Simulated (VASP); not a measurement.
Energy against volume of Sn (diamond). All values below come from AM05 GGA, VASP's PBE PAW potentials (set 64) (plane waves; VASP). Run with 520 eV cut-off, 10×10×10 Γ-centred mesh, first-order Methfessel-Paxton smearing of 0.10 eV, potentials Sn_d.

| V (Å³/atom) | E (eV/atom) |
|---|---|
| 34.144 | -3.96138 |
| 35.200 | -3.96580 |
| 36.256 | -3.96247 |
| 37.312 | -3.95268 |

Fit these four points and predict the energy of the run at 33.088 Å³/atom.

A cubic in V^(−2/3), the third-order Birch-Murnaghan form, passes through the four points with V0 = 35.24 Å³/atom and B0 = 39 GPa, and gives -3.9477 eV/atom there. The run gave -3.9475 eV/atom, +0.2 meV/atom from the fit; all five points give B0 = 39 GPa.

The crystal is elemental Sn in the diamond structure, grey tin, stable below 13 °C. It was relaxed first.
